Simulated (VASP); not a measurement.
# CaHBr (Pmmn) in VASP: single point with r2SCAN+rVV10

Aim: the single point of CaHBr with r2SCAN+rVV10.

All numbers are computed with VASP 6.6.1; they aren't measurements. Logs are shortened: lines on timing, memory, paths and dates and some standing lists are left out, and cuts for length are marked.

## (1) The cell of the first run

Symmetry: Pmmn, No. 59, orthorhombic system. Conventional cell: a = 3.877 Å, b = 5.540 Å, c = 6.565 Å, α = 90.00°, β = 90.00°, γ = 90.00°. Ca (site symmetry mm2) has 2 H at 2.18 Å and 4 Br at 2.92 to 3.06 Å within 3.1 Å. Within 2.9 Å of H (site symmetry mm2) lie 2 Ca at 2.18 Å. Within 3.9 Å of Br (site symmetry mm2) lie 4 Ca at 2.92 to 3.06 Å and 6 H at 3.21 to 3.88 Å and 6 Br at 3.68 to 3.88 Å.

## (2) Single point, r2SCAN+rVV10

POSCAR reads:

```
CaHBr
1.0
    3.8770929274      0.0000000000      0.0000000000
    0.0000000000      5.5403239657      0.0000000000
    0.0000000000      0.0000000000      6.5649049987
Ca H Br
2 2 2
Direct
    0.0000000000      0.0000000000      0.2496187290
    0.5000000000      0.5000000000      0.7503812710
    0.0000000000      0.5000000000      0.6000312911
    0.5000000000      0.0000000000      0.3999687089
    0.5000000000      0.0000000000      0.8895641692
    0.0000000000      0.5000000000      0.1104358308
```

INCAR.step1 reads:

```
PREC = Accurate
ENCUT = 550
ISMEAR = -1
SIGMA = 0.03
LREAL = F
LASPH = T
NELM = 120
NBANDS = 27
GGA = PE
ALGO = Normal
EDIFF = 1E-5
LWAVE = T
LCHARG = F
GGA_COMPAT = F
```

INCAR.step2 reads:

```
PREC = Accurate
ENCUT = 550
EDIFF = 1E-6
ISMEAR = -1
SIGMA = 0.03
LREAL = F
LASPH = T
NELM = 120
ALGO = Normal
ISIF = 2
LWAVE = F
LCHARG = T
METAGGA = R2SCAN
LMIXTAU = T
LUSE_VDW = T
IVDW_NL = 2
BPARAM = 11.95
CPARAM = 0.0093
LELF = T
LVHAR = T
NBANDS = 27
ISTART = 1
GGA_COMPAT = F
```

KPOINTS reads:

```
regular mesh
0
Gamma
  8 6 4
```

Potentials or basis: VASP PAW PBE potentials, release 64 (Ca_sv, H, Br).

On the command line:

```
$ cat potpaw_PBE.64/Ca_sv/POTCAR potpaw_PBE.64/H/POTCAR potpaw_PBE.64/Br/POTCAR > POTCAR
$ cp INCAR.step1 INCAR
$ mpirun -np 1 vasp_std > vasp.out
$ cp INCAR.step2 INCAR
$ mpirun -np 1 vasp_std > vasp.out
```

OUTCAR:

```text
PREC = Accurate
   ENCUT = 550
   EDIFF = 1E-6
   ISMEAR = -1
   LREAL = F
   LASPH = T
   NELM = 120
   ISIF = 2
   METAGGA = R2SCAN
   IVDW_NL = 2
   BPARAM = 11.95
   ISTART = 1

 ion  position               nearest neighbor table
   1  0.000  0.000  0.250-   6 2.92   6 2.92
   2  0.500  0.500  0.750-   5 2.92   5 2.92
   3  0.000  0.500  0.600-
   4  0.500  0.000  0.400-
   5  0.500  0.000  0.890-   2 2.92   2 2.92
   6  0.000  0.500  0.110-   1 2.92   1 2.92

  LATTYP: Found a simple orthorhombic cell.
 ALAT       =     3.8770929274
 B/A-ratio  =     1.4289892116
 C/A-ratio  =     1.6932544877

  Lattice vectors:

 A1 = (   3.8770929274,   0.0000000000,   0.0000000000)
 A2 = (   0.0000000000,   5.5403239657,   0.0000000000)
 A3 = (   0.0000000000,   0.0000000000,   6.5649049987)

Analysis of symmetry for initial positions (statically):
=====================================================================
 Subroutine PRICEL returns:
 Original cell was already a primitive cell.

 Routine SETGRP: Setting up the symmetry group for a
 simple orthorhombic supercell.

 Subroutine GETGRP returns: Found  8 space group operations
 (whereof  4 operations were pure point group operations)
 out of a pool of  8 trial point group operations.

The static configuration has the point symmetry C_2v.
 The point group associated with its full space group is D_2h.

Analysis of symmetry for dynamics (positions and initial velocities):
=====================================================================
 Subroutine PRICEL returns:
 Original cell was already a primitive cell.

 Routine SETGRP: Setting up the symmetry group for a
 simple orthorhombic supercell.

 Subroutine GETGRP returns: Found  8 space group operations
 (whereof  4 operations were pure point group operations)
 out of a pool of  8 trial point group operations.

The dynamic configuration has the point symmetry C_2v.
 The point group associated with its full space group is D_2h.

 Subroutine INISYM returns: Found  8 space group operations
 (whereof  4 operations are pure point group operations),
 and found     1 'primitive' translations

----------------------------------------------------------------------------------------

                                     Primitive cell

  volume of cell :     141.0165

  direct lattice vectors                    reciprocal lattice vectors
     3.877092927  0.000000000  0.000000000     0.257925208  0.000000000  0.000000000
     0.000000000  5.540323966  0.000000000     0.000000000  0.180494860  0.000000000
     0.000000000  0.000000000  6.564904999     0.000000000  0.000000000  0.152325129

  length of vectors
     3.877092927  5.540323966  6.564904999     0.257925208  0.180494860  0.152325129

  position of ions in fractional coordinates (direct lattice)
     0.000000000  0.000000000  0.249618729
     0.500000000  0.500000000  0.750381271
     0.000000000  0.500000000  0.600031291
     0.500000000  0.000000000  0.399968709
     0.500000000  0.000000000  0.889564169
     0.000000000  0.500000000  0.110435831

  ion indices of the primitive-cell ions
   primitive index   ion index
                 1           1
                 2           2
                 3           3
                 4           4
                 5           5
                 6           6

----------------------------------------------------------------------------------------

 KPOINTS: regular mesh

Automatic generation of k-mesh.
 Grid dimensions read from file:
 generate k-points for:    8    6    4

 Generating k-lattice:

  Cartesian coordinates                     Fractional coordinates (reciprocal lattice)
     0.032240651  0.000000000  0.000000000     0.125000000  0.000000000  0.000000000
     0.000000000  0.030082477  0.000000000     0.000000000  0.166666667  0.000000000
     0.000000000  0.000000000  0.038081282     0.000000000  0.000000000  0.250000000

  Length of vectors
     0.032240651  0.030082477  0.038081282

  Shift w.r.t. Gamma in fractional coordinates (k-lattice)
     0.000000000  0.000000000  0.000000000

 Subroutine IBZKPT returns following result:
 ===========================================

 Found     60 irreducible k-points:

 Following reciprocal coordinates:
            Coordinates               Weight
  0.000000  0.000000  0.000000      1.000000
  0.125000  0.000000  0.000000      2.000000
  0.250000  0.000000  0.000000      2.000000
  0.375000  0.000000  0.000000      2.000000
  0.500000  0.000000  0.000000      1.000000
  0.000000  0.166667  0.000000      2.000000
[... 16 lines left out ...]
  0.250000  0.000000  0.250000      4.000000
  0.375000  0.000000  0.250000      4.000000
 [... further k-points ...]
   k-points           NKPTS =     60   k-points in BZ     NKDIM =     60   number of bands    NBANDS=     27
   number of dos      NEDOS =    301   number of ions     NIONS =      6
   total plane-waves  NPLWV =  63000
   dimension x,y,z NGX =    30 NGY =   42 NGZ =   50
   dimension x,y,z NGXF=    60 NGYF=   84 NGZF=  100
   ions per type =               2   2   2
   NGX,Y,Z   is equivalent  to a cutoff of  12.86, 12.60, 12.66 a.u.
   NGXF,Y,Z  is equivalent  to a cutoff of  25.73, 25.21, 25.32 a.u.
 SYSTEM =  unknown system
   PREC   = accura    normal or accurate (medium, high low for compatibility)
   ISTART =      1    job   : 0-new  1-cont  2-samecut
   ICHARG =      0    charge: 1-file 2-atom 10-const
   ISPIN  =      1    spin polarized calculation?
   LNONCOLLINEAR =      F non collinear calculations
   LSORBIT =      F    spin-orbit coupling
   LASPH  =      T    aspherical Exc in radial PAW
   ENCUT  =  550.0 eV  40.42 Ry    6.36 a.u.   7.41 10.59 12.55*2*pi/ulx,y,z
   NELM   =    120;   NELMIN=  2; NELMDL=  0     # of ELM steps
   EDIFF  = 0.1E-05   stopping-criterion for ELM
   LREAL  =      F    real-space projection
   EDIFFG = 0.1E-04   stopping-criterion for IOM
   NSW    =      0    number of steps for IOM
   IBRION =     -1    ionic relax: 0-MD 1-quasi-New 2-CG
   NFREE  =      0    steps in history (QN), initial steepest desc. (CG)
   ISIF   =      2    stress and relaxation
   ISYM   =      2    0-nonsym 1-usesym 2-fastsym
   POTIM  = 0.5000    time-step for ionic-motion
   TEBEG  =    0.0;   TEEND  =   0.0 temperature during run
   PSTRESS=    0.0 pullay stress
   NELECT =      36.0000    total number of electrons
   NUPDOWN=      -1.0000    fix difference up-down
   EMIN   =  10.00;   EMAX   =-10.00  energy-range for DOS
   EFERMI =   0.00;   METHOD = LEGACY
   ISMEAR =    -1;   SIGMA  =   0.03  broadening in eV -4-tet -1-fermi 0-gaus
   EFERMI_NEDOS =   21; number of points for ismear=-14 and -15
   IALGO  =     38    algorithm
   IMIX   =      4    mixing-type and parameters
     AMIX     =   0.40;   BMIX     =  1.00
     AMIX_MAG =   1.60;   BMIX_MAG =  1.00
  volume/ion in A,a.u.               =      23.50       158.60
  Fermi-wavevector in a.u.,A,eV,Ry     =   1.038530  1.962537 14.674490  1.078545
  Thomas-Fermi vector in A             =   2.173019
   LORBIT       =      0    0 simple, 1 ext, 2 COOP (PROOUT), +10 PAW based schemes
   METAGGA = R2SCAN    functional components
   LHFCALC =     F    Hartree Fock is set to
   AEXX    =    0.0000 exact exchange contribution
   IVDW_NL    =     2    kernel type
   BPARAM     =11.9500
   IVDW    =     0    specifies the selected vdW correction
   LEPSILON=     F    determine dielectric tensor
   LRPA    =     F    only Hartree local field effects (RPA)
 non-spin polarized calculation
  energy-cutoff  :      550.00
  volume of cell :      141.02
 maximum number of plane-waves:      4166
 NGX is ok and might be reduce to    30
   NGX = 15   NGY = 21   NGZ = 25

 number of electron      36.0000002 magnetization

 Free energy of the ion-electron system (eV)
  ---------------------------------------------------
  ext. energy  EPLUGINS =         0.00000000
  ---------------------------------------------------
  free energy    TOTEN  =       -54.47399951 eV

  energy without entropy =      -54.47399951  energy(sigma->0) =      -54.47399951

 E-fermi :   0.5432     XC(G=0):  -8.5006

 val. band max:       -0.1001399636   @ k =   0.2500   0.0000   0.5000
 cond. band min:       4.1651954853   @ k =   0.3750   0.1667   0.5000
 fundamental gap:      4.2653354489
 Fermi energy:         0.5431626746

 k-point     1 :       0.0000    0.0000    0.0000
  band No.  band energies     occupation
      1     -40.9926      2.00000
      2     -40.9910      2.00000
      3     -21.2049      2.00000
      4     -21.1921      2.00000
      5     -21.1903      2.00000
      6     -21.1560      2.00000
[... 19 lines left out ...]
     26       6.5879      0.00000
     27       6.6007      0.00000

 k-point     2 :       0.1250    0.0000    0.0000
  band No.  band energies     occupation
      1     -40.9917      2.00000
      2     -40.9902      2.00000
      3     -21.2032      2.00000
      4     -21.1896      2.00000
      5     -21.1877      2.00000
      6     -21.1544      2.00000
[... 19 lines left out ...]
     26       6.5209      0.00000
     27       6.5873      0.00000

 k-point     3 :       0.2500    0.0000    0.0000
  band No.  band energies     occupation
      1     -40.9893      2.00000
      2     -40.9882      2.00000
      3     -21.1987      2.00000
      4     -21.1884      2.00000
      5     -21.1764      2.00000
      6     -21.1511      2.00000
[... 594 lines left out ...]
      1     -40.9892      2.00000
      2     -40.9883      2.00000
      3     -21.1975      2.00000
      4     -21.1896      2.00000
      5     -21.1744      2.00000
      6     -21.1537      2.00000
[... 19 lines left out ...]
     26       6.5528      0.00000
     27       6.6341      0.00000

 k-point    24 :       0.3750    0.0000    0.2500
  band No.  band energies     occupation
      1     -40.9868      2.00000
      2     -40.9864      2.00000
      3     -21.1928      2.00000
      4     -21.1886      2.00000
      5     -21.1624      2.00000
      6     -21.1515      2.00000
[... 19 lines left out ...]
     26       6.4366      0.00000
     27       6.7244      0.00000

 [... further k-points ...]

------------------------ aborting loop because EDIFF is reached ----------------------------------------

  FORCE on cell =-STRESS in cart. coord.  units (eV):
  Direction    XX          YY          ZZ          XY          YZ          ZX
  --------------------------------------------------------------------------------------
  -------------------------------------------------------------------------------------
  Total        0.2140613      0.2034947      0.0883457      0.0000000      0.0000000      0.0000000
  in kB        2.4320861      2.3120324      1.0037517      0.0000000      0.0000000      0.0000000
  external PRESSURE =       1.9159567 kB  Pullay stress =       0.0000000 kB

 VOLUME and BASIS-vectors are now :
 -----------------------------------------------------------------------------
  energy-cutoff  :      550.00
  volume of cell :      141.02
      direct lattice vectors                 reciprocal lattice vectors
     3.877092927  0.000000000  0.000000000     0.257925208  0.000000000  0.000000000
     0.000000000  5.540323966  0.000000000     0.000000000  0.180494860  0.000000000
     0.000000000  0.000000000  6.564904999     0.000000000  0.000000000  0.152325129

 POSITION                                       TOTAL-FORCE (eV/Angst)
 -----------------------------------------------------------------------------------
      0.00000      0.00000      1.63872         0.000000      0.000000      0.004148
      1.93855      2.77016      4.92618         0.000000      0.000000     -0.004148
      0.00000      2.77016      3.93915         0.000000      0.000000     -0.022111
      1.93855      0.00000      2.62576         0.000000      0.000000      0.022111
      1.93855      0.00000      5.83990         0.000000      0.000000     -0.004152
      0.00000      2.77016      0.72500         0.000000      0.000000      0.004152
 -----------------------------------------------------------------------------------
    total drift:                                0.000000      0.000000      0.000000

  FREE ENERGIE OF THE ION-ELECTRON SYSTEM (eV)
  ---------------------------------------------------
  free  energy   TOTEN  =       -54.4739995107 eV

  energy  without entropy=      -54.4739995107  energy(sigma->0) =      -54.47399951
```

Wall time 24 min (1 thread of Intel Xeon 8259CL, shared host); peak memory 0.65 GiB.

What came out:

```
Free energy            : -54.4740 eV
Pressure               : 0.2 GPa
Largest force          : 0.022 eV/Å
Band gap on the k mesh : 4.27 eV (least direct gap 4.29 eV)
```

Forces in eV/Å, atoms in the order of the input:
```
Ca   0.000  0.000  0.004
Ca   0.000  0.000 -0.004
H    0.000  0.000 -0.022
H    0.000  0.000  0.022
Br   0.000  0.000 -0.004
Br   0.000  0.000  0.004
```

Levels at points of the mesh, in eV from the valence-band top:
```
           k point  band 15  band 16  band 17  band 18  band 19  band 20  band 21  band 22
(0.00, 0.00, 0.00)    -1.61    -1.28    -0.70    -0.37     4.69     5.06     5.16     6.10
(0.50, 0.00, 0.00)    -1.97    -1.97    -0.24    -0.24     4.69     4.69     6.16     6.16
(0.00, 0.50, 0.00)    -1.22    -1.22    -1.04    -1.04     4.70     4.70     5.53     5.53
(0.50, 0.50, 0.00)    -1.70    -1.70    -0.33    -0.33     4.90     4.90     5.84     5.84
(0.00, 0.00, 0.50)    -1.30    -0.71    -0.24    -0.16     4.46     4.76     5.37     6.23
(0.50, 0.00, 0.50)    -1.88    -1.88    -0.17    -0.17     4.46     4.46     5.53     5.53
(0.00, 0.50, 0.50)    -1.23    -1.23    -0.24    -0.24     4.41     4.41     5.61     5.61
(0.50, 0.50, 0.50)    -1.72    -1.72    -0.12    -0.12     4.35     4.35     5.83     5.83
```

Caveat: the PAW data sets were made with another functional, which shifts forces and pressure a little.
